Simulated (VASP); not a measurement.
All values below come from PBEsol GGA, VASP's PBE PAW potentials (set 64) (plane waves; VASP).

Input for VASP

File KPOINTS:
```
k-points along high-symmetry lines
15
Line-mode
Reciprocal
  0.000000   0.000000   0.000000 ! GAMMA
  0.500000   0.000000   0.500000 ! X

  0.500000   0.000000   0.500000 ! X
  0.625000   0.250000   0.625000 ! U

  0.375000   0.375000   0.750000 ! K
  0.000000   0.000000   0.000000 ! GAMMA

  0.000000   0.000000   0.000000 ! GAMMA
  0.500000   0.500000   0.500000 ! L

  0.500000   0.500000   0.500000 ! L
  0.500000   0.250000   0.750000 ! W

  0.500000   0.250000   0.750000 ! W
  0.500000   0.000000   0.500000 ! X
```

POSCAR:
```
Ni
1
    0.0000000000     1.7288140657     1.7288140657
    1.7288140657    -0.0000000000     1.7288140657
    1.7288140657     1.7288140657    -0.0000000000
Ni
1
Direct
  0.0000000000   0.0000000000   0.0000000000
```

INCAR:
```
# general
SYSTEM  = Ni
PREC    = Accurate
ENCUT   = 400
LREAL   = F
LASPH   = T
ICHARG  = 11

# electronic loop
EDIFF   = 1E-7
NELM    = 100
ALGO    = Normal
LMAXMIX = 4

# smearing
ISMEAR  = 0
SIGMA   = 0.05

# functional
GGA     = PS

# spin
ISPIN   = 2
MAGMOM  = 0.6

# output
LWAVE   = F
LCHARG  = F
LORBIT  = 11
```

POTCAR, in this order: Ni (PBE.64 set). Program: vasp_std. Read from the step before: CHGCAR.

Output

OSZICAR:
```
       N       E                     dE             d eps       ncg     rms          rms(c)
DAV:   1     0.182867534122E+02    0.18287E+02   -0.41826E+03  3312   0.122E+03
DAV:   2    -0.620696609574E+01   -0.24494E+02   -0.23304E+02  3280   0.152E+02
DAV:   3    -0.652450392901E+01   -0.31754E+00   -0.31722E+00  4044   0.221E+01
DAV:   4    -0.652684900840E+01   -0.23451E-02   -0.23448E-02  3760   0.155E+00
DAV:   5    -0.652690835489E+01   -0.59346E-04   -0.59344E-04  3990   0.197E-01
DAV:   6    -0.652691053371E+01   -0.21788E-05   -0.21777E-05  4096   0.316E-02
DAV:   7    -0.652691057586E+01   -0.42156E-07   -0.42902E-07  3666   0.334E-03
   1 F= -.65269106E+01 E0= -.65252512E+01  d E =-.331878E-02  mag=     0.6014
```

### OUTCAR
```



 magnetization (x)

# of ion       s       p       d       tot
------------------------------------------
    1       -0.005  -0.018   0.827   0.804
```
(Selected blocks of OUTCAR.)

OUTCAR:
```
 val. band max:       10.0004083198   @ k =   0.3929   0.0000   0.3929

 cond. band min:      10.0086160573   @ k =   0.4286   0.4286   0.4286



 spin component 1

 k-point     1 :       0.0000    0.0000    0.0000
  band No.  band energies     occupation
      1       0.5106      1.00000
      2       7.3862      1.00000
      3       7.3862      1.00000
      4       7.3862      1.00000
      5       8.6501      1.00000
      6       8.6501      1.00000
      7      34.0704      0.00000
      8      38.3160      0.00000
      9      38.3160      0.00000

 k-point     2 :       0.0357    0.0000    0.0357
  band No.  band energies     occupation
      1       0.5800      1.00000
      2       7.3598      1.00000
      3       7.4061      1.00000
      4       7.4061      1.00000
      5       8.6257      1.00000
      6       8.6593      1.00000
      7      33.9322      0.00000
      8      37.6990      0.00000
      9      37.7026      0.00000

 k-point     3 :       0.0714    0.0000    0.0714
  band No.  band energies     occupation
      1       0.7866      1.00000
      2       7.2826      1.00000
      3       7.4662      1.00000
      4       7.4662      1.00000
      5       8.5548      1.00000
      6       8.6870      1.00000
      7      33.5742      0.00000
      8      36.4675      0.00000
      9      36.4958      0.00000

 k-point     4 :       0.1071    0.0000    0.1071
  band No.  band energies     occupation
      1       1.1258      1.00000
      2       7.1592      1.00000
      3       7.5653      1.00000
      4       7.5653      1.00000
      5       8.4439      1.00000
      6       8.7316      1.00000
      7      33.1062      0.00000
      8      35.0938      0.00000
      9      35.0939      0.00000

 k-point     5 :       0.1429    0.0000    0.1429
  band No.  band energies     occupation
      1       1.5884      1.00000
      2       6.9975      1.00000
...
```

The density is held fixed in this step, so its total energy and stress have no physical meaning. The site moments are summed over the k-points of the band path alone, not over a full mesh, so the 0.804 isn't the atom's moment. Ni is a metal: the small distance between the printed band edges comes from the sparse points on the path and is no gap.

The compound is Ni in the fcc structure. It was relaxed first, which changed the volume by -5 %.
